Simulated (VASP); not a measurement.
A VASP calculation is set up with these files.

INCAR:
```
SYSTEM = LiIn
PREC = Accurate
ENCUT = 520
EDIFF = 1E-6
NELM = 100
ALGO = Normal
LREAL = .FALSE.
LASPH = .TRUE.
ISMEAR = 1
SIGMA = 0.1
GGA = PE
LMAXMIX = 4
LWAVE = .FALSE.
LCHARG = .FALSE.
ISIF = 2
```

POSCAR:
```
LiIn
1
    0.0000000000     3.4074950000     3.4074950000
    3.4074950000     0.0000000000     3.4074950000
    3.4074950000     3.4074950000     0.0000000000
Li In
2 2
Direct
  0.0000000000   0.0000000000   0.0000000000
  0.2500000000   0.2500000000   0.2500000000
  0.5000000000   0.5000000000   0.5000000000
  0.7500000000   0.7500000000   0.7500000000
```

**KPOINTS**
```
Automatic mesh
0
Gamma
6 6 6
0 0 0
```

POTCAR, in this order: Li_sv In_d (PBE.64 set). Program: vasp_gam.

**Question.** Does this input run properly? What does VASP do?

**Answer.** There is a fault: the Γ-only program was given a k-mesh. VASP stops with an error: You are using the Gamma-point-only version with more than one k-point or some other non-Gamma k-point. ----> I REFUSE TO CONTINUE WITH THIS SICK JOB ... BYE!!! <----…

### standard output
```
 POSCAR found type information on POSCAR LiIn
 POSCAR found :  2 types and       4 ions
 Reading from existing POTCAR
 Reading from existing POTCAR
 LDA part: xc-table for (Slater+PW92), standard interpolation

 -----------------------------------------------------------------------------
|                                                                             |
|     EEEEEEE  RRRRRR   RRRRRR   OOOOOOO  RRRRRR      ###     ###     ###     |
|     E        R     R  R     R  O     O  R     R     ###     ###     ###     |
|     E        R     R  R     R  O     O  R     R     ###     ###     ###     |
|     EEEEE    RRRRRR   RRRRRR   O     O  RRRRRR       #       #       #      |
|     E        R   R    R   R    O     O  R   R                               |
|     E        R    R   R    R   O     O  R    R      ###     ###     ###     |
|     EEEEEEE  R     R  R     R  OOOOOOO  R     R     ###     ###     ###     |
|                                                                             |
|     You are using the Gamma-point-only version with more than one           |
|     k-point or some other non-Gamma k-point.                                |
|                                                                             |
|       ---->  I REFUSE TO CONTINUE WITH THIS SICK JOB ... BYE!!! <----       |
|                                                                             |
 -----------------------------------------------------------------------------
```

To mend it, run vasp_std.

The mended run (PBE GGA, plane waves, VASP's PBE PAW potentials (set 64)) converges, and its OSZICAR ends with
```
   1 F= -.99393549E+01 E0= -.99391531E+01  d E =-.605507E-03
```

The structure comes from a computed database's LiIn entry (Fd-3m); how it stands against other phases isn't given here. The cell was not relaxed at this level.
